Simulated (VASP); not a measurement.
# Sr3V2O8: structure and properties in VASP

Aim: relax Sr3V2O8 with rev-vdW-DF2 + U, compute its properties on that cell and hold them against experiment. The steps: full relaxation (rev-vdW-DF2 + U), density, ELF and potential (rev-vdW-DF2 + U), bands along the symmetry lines (rev-vdW-DF2 + U), total and projected DOS (rev-vdW-DF2 + U) and vibrations at Γ (rev-vdW-DF2 + U). Left out of this account: 2 further runs (self-consistent run: a volume scan without its fit). The start is a cell from a database of measured crystal structures.

Program: VASP 6.6.1. Level of theory: rev-vdW-DF2, DFT+U (V d 3 eV), spin-polarised from a ferromagnetic start; plane waves and PAW (Sr_sv, V_sv, O). Results are calculated unless marked as measured.

Most raw output is cut from this account.

### 1. The structure

Before any relaxation, the start is as follows. The structure is trigonal, space group R-3m (No. 166). Conventional cell: a = 5.621 Å, b = 5.621 Å, c = 20.100 Å, α = 90.00°, β = 90.00°, γ = 120.00°. Nearest to Sr lie 6 O at 2.62 Å. Nearest to Sr lie 10 O at 2.46 to 2.88 Å. Nearest to V lie 4 O at 1.62 to 1.66 Å. Nearest to O lie 1 V at 1.62 Å and 1 Sr at 2.46 Å. O has 1 V at 1.66 Å and 4 Sr at 2.62 to 2.88 Å nearest. Farther neighbours and most contacts between anions are not listed.

### 2. Full relaxation (rev-vdW-DF2 + U)

Properties are meant for the cell that this level of theory prefers, so cell and atoms are relaxed first (ISIF = 3) until forces and stress are small; EDIFFG sets the threshold. rev-vdW-DF2 revises the exchange of vdW-DF2 for solids. LUSE_VDW switches on a nonlocal correlation term for dispersion. A Hubbard U penalises fractional filling of the localised shell, which semilocal functionals favour.

The input, INCAR:

```
SYSTEM = Sr3V2O8
PREC = Accurate
ENCUT = 520
EDIFF = 1E-06
NELM = 100
ISMEAR = 0
SIGMA = 0.05
LREAL = .FALSE.
ALGO = Normal
GGA = MK
AGGAC = 0
LUSE_VDW = .TRUE.
PARAM1 = 0.1234
PARAM2 = 0.711357
ZAB_VDW = -1.8867
LASPH = .TRUE.
NBANDS = 74
ISPIN = 2
MAGMOM = 0 0 0 2 2 0 0 0 0 0 0 0 0
LDAU = .TRUE.
LDAUTYPE = 2
LDAUL = -1 2 -1
LDAUU = 0 3 0
LDAUJ = 0 0 0
LDAUPRINT = 1
LMAXMIX = 4
LORBIT = 11
LWAVE = .FALSE.
LCHARG = .FALSE.
KPAR = 8
IBRION = 2
NSW = 60
ISIF = 3
EDIFFG = -0.01
```

The input, POSCAR:

```
Sr3V2O8
1.0
    2.8107000000      4.8682752048      0.0000000000
   -2.8107000000      4.8682752048      0.0000000000
    0.0000000000     -3.2455168032      6.6999000000
Sr V O
3 2 8
Direct
    0.0000000000      0.0000000000      0.0000000000
    0.7975000000      0.7975000000      0.3925000000
    0.2025000000      0.2025000000      0.6075000000
    0.5945000000      0.5945000000      0.7835000000
    0.4055000000      0.4055000000      0.2165000000
    0.6749000000      0.6749000000      0.0247000000
    0.3251000000      0.3251000000      0.9753000000
    0.7274000000      0.2451000000      0.6999000000
    0.7274000000      0.7274000000      0.6999000000
    0.2451000000      0.7274000000      0.6999000000
    0.2726000000      0.7549000000      0.3001000000
    0.7549000000      0.2726000000      0.3001000000
    0.2726000000      0.2726000000      0.3001000000
```

The input, KPOINTS:

```
Automatic mesh
0
Gamma
4 4 4
0 0 0
```

The projector-augmented-wave data sets are Sr_sv, V_sv and O (PBE family, release 64).

Command:

```console
$ mpirun -np 8 vasp_std
```

Run time: 49 min. Hardware: 8 MPI ranks of Intel Xeon Platinum 8488C (Sapphire Rapids), shared host; peak memory 8.8 GiB; 6.4 h of CPU time.

The moments of the start collapse, so the state is non-magnetic; other starts or orders were not tried. The gap is read on the k-mesh alone, so it is an upper bound where the band edges lie off the mesh. The PAW data sets were made with PBE, which is usual practice but a small mismatch for other functionals. The run keeps the 12 symmetry operations of its start, so it cannot find a distortion of lower symmetry.

Step by step:

```tsv
step	energy less that of the first step (eV)	largest force (eV/Å)	pressure (GPa)	volume (Å³)
1	0.0000	4.7752	11.75	183.35
2	3.3920	4.8268	-19.61	212.19
3	-1.0718	0.9584	-2.90	191.41
4	-1.0821	0.8605	-1.99	190.75
5	-1.0828	0.8264	-1.68	190.53
6	-1.0587	2.0642	-1.09	187.55
7	-1.1212	0.3946	-1.51	189.21
8	-1.1503	0.1222	0.01	185.52
9	-1.1507	0.1209	0.24	185.03
10	-1.1528	0.1272	-0.20	185.15
11	-1.1528	0.1278	-0.20	185.15
12	-1.1541	0.0589	-0.06	184.93
13	-1.1541	0.0673	-0.09	184.92
14	-1.1541	0.0517	0.12	184.75
15	-1.1542	0.0101	0.04	184.84
16	-1.1543	0.0112	0.01	184.88
17	-1.1543	0.0189	-0.01	184.92
18	-1.1543	0.0124	-0.02	184.94
19	-1.1543	0.0135	-0.03	184.97
20	-1.1543	0.0109	-0.06	184.96
21	-1.1543	0.0109	0.01	184.93
22	-1.1543	0.0085	0.03	184.94
```

```tsv
conventional cell, symmetrised	before	after	change
a (Å)	5.621	5.631	+0.2 %
b (Å)	5.621	5.631	+0.2 %
c (Å)	20.100	20.206	+0.5 %
volume (Å³/atom)	14.10	14.23	+0.9 %
```

The atoms that moved most (Å, as changes of fractional coordinates times the final cell):

```tsv
atom	dx	dy	dz	length
O7	0.000	0.000	-0.082	0.082
O6	0.000	0.000	0.082	0.082
O13	0.000	-0.064	0.035	0.072
O9	0.000	0.064	-0.035	0.072
O11	-0.055	0.032	0.035	0.072
O12	0.055	0.032	0.035	0.072
O8	0.055	-0.032	-0.035	0.072
O10	-0.055	-0.032	-0.035	0.072
```

The relaxed structure:

```xyz
13
Lattice="2.8154 4.8764 0.0000 -2.8154 4.8764 0.0000 0.0000 -3.2509 6.7353" Properties=species:S:1:pos:R:3 pbc="T T T"
Sr    0.0000    0.0000    0.0000
Sr    0.0000    6.5019    2.6597
Sr    0.0000    0.0000    4.0756
V     0.0000    3.2509    5.2673
V     0.0000    3.2509    1.4679
O     0.0000    6.5019    0.2480
O     0.0000    0.0000    6.4873
O     1.4129    2.4352    4.6792
O     0.0000    4.8824    4.6792
O    -1.4129    2.4352    4.6792
O    -1.4129    4.0667    2.0561
O     1.4129    4.0667    2.0561
O     0.0000    1.6195    2.0561
```

This step gave:

| Property | Result |
| --- | --- |
| electrons | 104 |
| bands | 74 |
| irreducible k-points | 13 |
| symmetry operations | 12 |
| free energy (TOTEN) | -72.2282 eV |
| Fermi energy | 1.865 eV |
| pressure | 0.02844 GPa |
| metallic | no |
| valence top at k | 0, 0, 0 |
| conduction bottom at k | 0.5, 0, 0 |
| least direct gap at k | 0.25, 0, 0.25 |
| SCF cycles over all ionic steps | 168 |
| gap on the k-mesh | 3.752 eV |
| least direct gap on the k-mesh | 3.940 eV |

The spin moment in the PAW sphere vanishes on all atoms.

It ends with a largest force of 0.009 eV/Å and a pressure of 0.03 GPa. The volume lies +0.9 % from that of the database's start.

### 3. Density, ELF and potential (rev-vdW-DF2 + U)

A single point on the relaxed cell gives a clean self-consistent state, with density, ELF and potential written out.

INCAR, as its differences from that of step 2:

```diff
@@ -28,7 +28,5 @@
 LWAVE = .FALSE.
-LCHARG = .FALSE.
-KPAR = 8
-IBRION = 2
-NSW = 60
-ISIF = 3
-EDIFFG = -0.01
+LCHARG = .TRUE.
+ISIF = 2
+LELF = .TRUE.
+LVHAR = .TRUE.
```

The input, POSCAR:

```
Sr3V2O8
1.0
    2.8153953510      4.8764077914      0.0000000000
   -2.8153953510      4.8764077914      0.0000000000
    0.0000000000     -3.2509385276      6.7352845744
Sr V O
3 2 8
Direct
    0.0000000000      0.0000000000      0.0000000000
    0.7982961710      0.7982961710      0.3948885130
    0.2017038290      0.2017038290      0.6051114870
    0.5940169431      0.5940169431      0.7820508292
    0.4059830569      0.4059830569      0.2179491708
    0.6789399833      0.6789399833      0.0368199500
    0.3210600167      0.3210600167      0.9631800500
    0.7321899012      0.2303519877      0.6947317901
    0.7321899012      0.7321899012      0.6947317901
    0.2303519877      0.7321899012      0.6947317901
    0.2678100988      0.7696480123      0.3052682099
    0.7696480123      0.2678100988      0.3052682099
    0.2678100988      0.2678100988      0.3052682099
```

KPOINTS is that of step 2.

Command:

```console
$ mpirun -np 8 vasp_std
```

Run time: 2.2 min. Hardware: 8 MPI ranks; peak memory 2.5 GiB; 16 min of CPU time.

With spin, VASP writes an ELF for each channel.

Numbers from this step:

```
SCF cycles                     : 18
bands                          : 80
free energy (TOTEN)            : -72.2300 eV
Fermi energy                   : 1.768 eV
pressure                       : 0.005673 GPa
least direct gap on the k-mesh : 3.941 eV
```

Valence electrons inside each PAW sphere by angular momentum. Sphere charges, by row:

```tsv
atom	s (e)	p (e)	d (e)	tot (e)
Sr1	1.992	5.753	0.171	7.916
Sr2	1.996	5.764	0.196	7.955
Sr3	1.996	5.764	0.196	7.955
V4	2.416	6.446	3.195	12.06
V5	2.416	6.446	3.195	12.06
O6	1.572	3.425	0	4.998
O7	1.572	3.425	0	4.998
O8	1.569	3.442	0	5.011
O9	1.569	3.442	0	5.011
O10	1.569	3.442	0	5.011
O11	1.569	3.442	0	5.011
O12	1.569	3.442	0	5.011
O13	1.569	3.442	0	5.011
```

Electrostatic potential energy in the ac plane of the conventional cell at fractional y = 0.000, with atoms of Sr and V and O within 0.2 Å of it. With pseudopotentials it is smooth inside the atoms' cores, unlike the true potential.

Ten even steps from '_' (-48 eV) to '@' (6 eV), each cell a mean:
```
++**##%%@@@@@@@@@@@@@@@@@@##**++
%%@@@@@@@@@@@@@@@@@@@@@@@@@@@@%%
@@@@@@@@@@@@@@@@@@@@@@@@@@@@@@@@
##%%%%@@@@@@@@@@@@@@@@@@@@@@%%##
==++**%%@@@@@@%%##@@@@@@%%##**==
++**##%%@@@@**____--@@@@@@%%##**
%%@@@@@@@@@@@@%%%%@@@@@@@@@@@@%%
__--@@@@@@@@@@@@@@@@@@@@@@@@##__
--**%%@@@@@@@@@@@@@@@@@@@@@@##==
____==%%@@@@@@@@@@@@@@@@@@##::__
--++##@@@@@@@@@@@@@@@@@@@@%%**==
@@@@@@@@@@@@@@@@@@@@@@@@@@@@@@@@
@@@@@@@@@@@@@@@@@@@@@@@@@@@@@@@@
..--**%%@@@@@@@@@@@@@@@@@@%%==::
__..++%%@@@@@@@@@@@@@@@@@@##::__
--**@@@@@@@@@@@@@@@@@@@@@@@@%%==
..==@@@@@@@@@@@@@@@@@@@@@@@@##::
%%%%@@@@@@@@@@##**%%@@@@@@@@@@%%
++**##%%@@@@##..__--@@@@@@##**++
==++##%%@@@@@@@@@@@@@@@@%%##**++
%%%%@@@@@@@@@@@@@@@@@@@@@@@@%%%%
@@@@@@@@@@@@@@@@@@@@@@@@@@@@@@@@
%%%%@@@@@@@@@@@@@@@@@@@@@@@@%%%%
==++**%%@@@@@@@@@@@@@@@@%%##**++
```
Columns run along a (5.6 Å; values clipped at the 3rd and 97th percentile), rows up along c (20.2 Å), edges of the conventional cell, whose origin can differ from the input's. Atoms in or near the plane, at fractional coordinates: Sr at (0.00, 0.00), Sr at (0.00, 0.80), Sr at (0.00, 0.20), V at (0.00, 0.59), V at (0.00, 0.41), O at (0.00, 0.68), O at (0.00, 0.32), O at (0.50, 0.23), O at (0.50, 0.77).

Valence density in the ac plane of the conventional cell at fractional y = 0.000, with atoms of Sr and V and O within 0.2 Å of it. It is the smooth field of the valence electrons, not physical close to the nuclei.

Values in e/Å³, 24 rows by 16 columns, each cell a mean:
```
 2  2  1  0  0  0  0  0  0  0  0  0  0  0  1  2
 0  0  0  0  0  0  0  0  0  0  0  0  0  0  0  0
 0  0  0  0  1  0  0  0  0  0  0  0  1  0  0  0
 1  0  0  0  0  0  0  0  0  0  0  0  0  0  0  1
 3  2  1  0  0  0  0  1  1  1  0  0  0  1  2  3
 2  1  1  0  0  0  2  5  6  3  1  0  0  0  1  2
 1  0  0  0  0  0  0  1  1  1  0  0  0  0  0  1
 6  3  1  0  0  0  0  0  0  0  0  0  0  0  2  5
 2  1  0  0  0  0  0  0  0  0  0  0  0  0  1  2
11  6  1  0  0  0  0  0  0  0  0  0  0  1  3  9
 3  1  1  1  1  0  0  0  0  0  0  0  1  1  1  2
 0  0  0  0  0  0  0  0  0  0  0  0  0  0  0  0
 0  0  0  0  0  0  0  0  0  0  0  0  0  0  0  0
 5  3  1  1  1  0  0  0  0  0  0  1  1  1  1  4
 9  5  1  0  0  0  0  0  0  0  0  0  0  0  2  8
 3  2  0  0  0  0  0  0  0  0  0  0  0  0  1  2
 5  3  1  0  0  0  0  0  0  0  0  0  0  0  1  4
 0  0  0  0  0  0  1  1  2  1  0  0  0  0  0  0
 2  2  1  0  0  0  2  5  6  3  1  0  0  0  1  2
 3  2  1  0  0  0  0  0  1  0  0  0  0  1  2  3
 0  0  0  0  0  0  0  0  0  0  0  0  0  0  0  0
 0  0  0  0  1  0  0  0  0  0  0  0  1  0  0  0
 0  0  0  0  0  0  0  0  0  0  0  0  0  0  0  0
 3  2  1  0  0  0  0  0  0  0  0  0  0  1  2  3
```
Columns run along a (5.6 Å), rows up along c (20.2 Å), edges of the conventional cell, whose origin can differ from the input's. Atoms in or near the plane, at fractional coordinates: Sr at (0.00, 0.00), Sr at (0.00, 0.80), Sr at (0.00, 0.20), V at (0.00, 0.59), V at (0.00, 0.41), O at (0.00, 0.68), O at (0.00, 0.32), O at (0.50, 0.23), O at (0.50, 0.77).

ELF of up spins in the ac plane of the conventional cell at fractional y = 0.000, with atoms of Sr and V and O within 0.2 Å of it. It is the smooth field of the valence electrons, not physical close to the nuclei.

Ten even steps from '0' (0.02) to '9' (0.81), each cell a mean:
```
8972000000001599
2124542001355311
0158874102688620
5422220000122235
7993026887411798
8861179879930488
5530036776410245
7994000000002798
6642000000001356
7733542001354257
5337873002688524
0012220000122200
0023431000244310
6437874002688435
7622431000243157
7753000000001467
8984000010002799
4320047888620134
8982169879831599
8983014665301699
3223431000244223
0158974102688720
4323431001243223
8994000000001798
```
Columns run along a (5.6 Å), rows up along c (20.2 Å), edges of the conventional cell, whose origin can differ from the input's. Atoms in or near the plane, at fractional coordinates: Sr at (0.00, 0.00), Sr at (0.00, 0.80), Sr at (0.00, 0.20), V at (0.00, 0.59), V at (0.00, 0.41), O at (0.00, 0.68), O at (0.00, 0.32), O at (0.50, 0.23), O at (0.50, 0.77).

In this run the pressure is 0.01 GPa, small enough to go on.

### 4. Bands along the symmetry lines (rev-vdW-DF2 + U)

Levels along the symmetry lines show where the bands peak and cross; KPOINTS_OPT computes them in the converged potential.

INCAR, as its differences from that of step 3:

```diff
@@ -16,3 +16,3 @@
 LASPH = .TRUE.
-NBANDS = 74
+NBANDS = 91
 ISPIN = 2
@@ -28,5 +28,3 @@
 LWAVE = .FALSE.
-LCHARG = .TRUE.
-ISIF = 2
-LELF = .TRUE.
-LVHAR = .TRUE.
+LCHARG = .FALSE.
+KPAR = 8
```

POSCAR is that of step 3.

KPOINTS is that of step 3.

The input, KPOINTS_OPT:

```
Line mode
12
Line-mode
Reciprocal
  0.00000000   0.00000000   0.00000000 GAMMA
  0.00000000   0.50000000   0.00000000 L

  0.00000000   0.50000000   0.00000000 L
 -0.41099100   0.29450450   0.20549550 B1

 -0.29450450   0.29450450   0.50000000 B
  0.00000000   0.00000000   0.50000000 Z

  0.00000000   0.00000000   0.50000000 Z
  0.00000000   0.00000000   0.00000000 GAMMA

  0.00000000   0.00000000   0.00000000 GAMMA
 -0.35274775   0.35274775   0.00000000 X

 -0.35274775   0.29450450   0.35274775 Q
 -0.50000000   0.00000000   0.50000000 F

 -0.50000000   0.00000000   0.50000000 F
 -0.44175675   0.00000000   0.64725225 P1

 -0.44175675   0.00000000   0.64725225 P1
  0.00000000   0.00000000   0.50000000 Z

  0.00000000   0.50000000   0.00000000 L
  0.00000000   0.44175675   0.35274775 P
```

Command:

```console
$ mpirun -np 8 vasp_std
```

The job ended after 13 min (8 MPI ranks; peak memory 8.6 GiB).

The cell is typed on its shortest vectors, so the axes of tensors and the coordinates of k-points follow the printed cell and not the standard setting.

Numbers from this step:

```
bands                             : 91
Fermi energy                      : 1.803 eV
pressure                          : 0.01579 GPa
least gap on mesh and path        : 3.752 eV
least direct gap on mesh and path : 3.917 eV
least direct gap at k             : 0, 0.4629, 0.2245
```

Both spin channels agree. Electronic bands along the path, in eV, zero at the valence-band top; v1 is the highest filled band, c1 the lowest empty one:

```tsv
point	v4	v3	v2	v1	c1	c2	c3	c4
Γ	-0.33	-0.33	-0.26	0.00	4.00	4.00	4.04	4.04
0.45 of the way	-0.39	-0.36	-0.29	-0.20	3.92	4.04	4.12	4.17
L	-0.52	-0.40	-0.29	-0.22	3.75	4.16	4.24	4.35
0.55 of the way	-0.47	-0.45	-0.34	-0.25	3.86	4.08	4.24	4.26
B1	-0.47	-0.40	-0.26	-0.25	3.98	4.02	4.13	4.24
jump to B	-0.47	-0.40	-0.26	-0.25	3.98	4.02	4.13	4.24
0.45 of the way	-0.41	-0.35	-0.12	-0.10	3.95	4.00	4.13	4.15
Z	-0.25	-0.01	0.00	0.00	3.96	3.96	4.06	4.06
0.55 of the way	-0.26	-0.15	-0.15	-0.01	3.99	3.99	4.04	4.04
Γ	-0.33	-0.33	-0.26	0.00	4.00	4.00	4.04	4.04
0.45 of the way	-0.41	-0.36	-0.34	-0.26	3.93	4.05	4.13	4.20
X	-0.45	-0.42	-0.37	-0.20	3.98	4.01	4.16	4.24
jump to Q	-0.45	-0.42	-0.37	-0.20	3.98	4.01	4.16	4.24
0.45 of the way	-0.44	-0.41	-0.31	-0.12	4.01	4.04	4.10	4.24
F	-0.47	-0.42	-0.25	-0.06	4.01	4.01	4.16	4.25
0.45 of the way	-0.48	-0.41	-0.26	-0.06	3.96	4.05	4.16	4.25
P1	-0.52	-0.40	-0.29	-0.06	3.89	4.09	4.18	4.25
0.45 of the way	-0.40	-0.29	-0.19	-0.02	3.93	4.02	4.09	4.14
Z	-0.25	-0.01	0.00	0.00	3.96	3.96	4.06	4.06
jump to L	-0.52	-0.40	-0.29	-0.22	3.75	4.16	4.24	4.35
0.45 of the way	-0.53	-0.39	-0.32	-0.14	3.78	4.14	4.23	4.31
P	-0.52	-0.40	-0.29	-0.06	3.89	4.09	4.18	4.25
```

Of the projections kept (Sr, V, O), the largest for each band there; the rest of the weight can lie on other orbitals:

```tsv
point	v4	v3	v2	v1	c1	c2	c3	c4
Γ	O 0.97	O 0.97	O 1.00	O 1.00	V 0.76	V 0.76	V 0.82	V 0.82
L	O 0.94	O 0.96	O 0.95	O 0.98	V 0.84	V 0.77	V 0.80	V 0.75
B1	O 0.93	O 0.94	O 0.96	O 0.97	V 0.82	V 0.80	V 0.80	V 0.77
B	O 0.93	O 0.94	O 0.97	O 0.97	V 0.82	V 0.80	V 0.80	V 0.77
Z	O 1.00	O 1.00	O 0.99	O 0.99	V 0.80	V 0.80	V 0.81	V 0.81
Γ	O 0.97	O 0.97	O 1.00	O 1.00	V 0.76	V 0.76	V 0.82	V 0.82
```

The path finds the gap of the mesh within 0.02 eV, so the mesh comes close to both band edges.

### 5. Total and projected DOS (rev-vdW-DF2 + U)

Here the states are counted by energy and projected on the atoms. The mesh is finer than in the run before.

INCAR, as its differences from that of step 4:

```diff
@@ -5,3 +5,3 @@
 NELM = 100
-ISMEAR = 0
+ISMEAR = -5
 SIGMA = 0.05
@@ -30 +30,2 @@
 KPAR = 8
+NEDOS = 2001
```

POSCAR is that of step 4.

The input, KPOINTS:

```
Automatic mesh
0
Gamma
6 6 6
0 0 0
```

Command:

```console
$ mpirun -np 8 vasp_std
```

Run time: 7.6 min. Hardware: 8 MPI ranks; peak memory 11 GiB; 53 min of CPU time.

This step gave:

```
irreducible k-points           : 32
free energy (TOTEN)            : -72.2299 eV
Fermi energy                   : 1.499 eV
pressure                       : 0.01607 GPa
least direct gap at k          : 0.3333, 0, 0.3333
least direct gap on the k-mesh : 3.909 eV
```

(Continued in part 2 of 2.)

[Lines on the potential files, build, host, timing and source positions are cut from VASP's logs without a mark.]

[Logs are printed without paths, hosts, clocks, repeated set-up lines and the standing remarks that a program may print on its own settings, such as how far it seeks lower states.]

[Hosts, paths, dates, database ids (printed as entryN), source tags and the programs' standing remarks are cut or masked in the printed files.]

[A measured line is paired with the nearest computed mode of its activity, which favours agreement.]

[In band tables of VASP the shares of atoms and orbitals are scaled to a sum of 1 inside the atoms' spheres.]
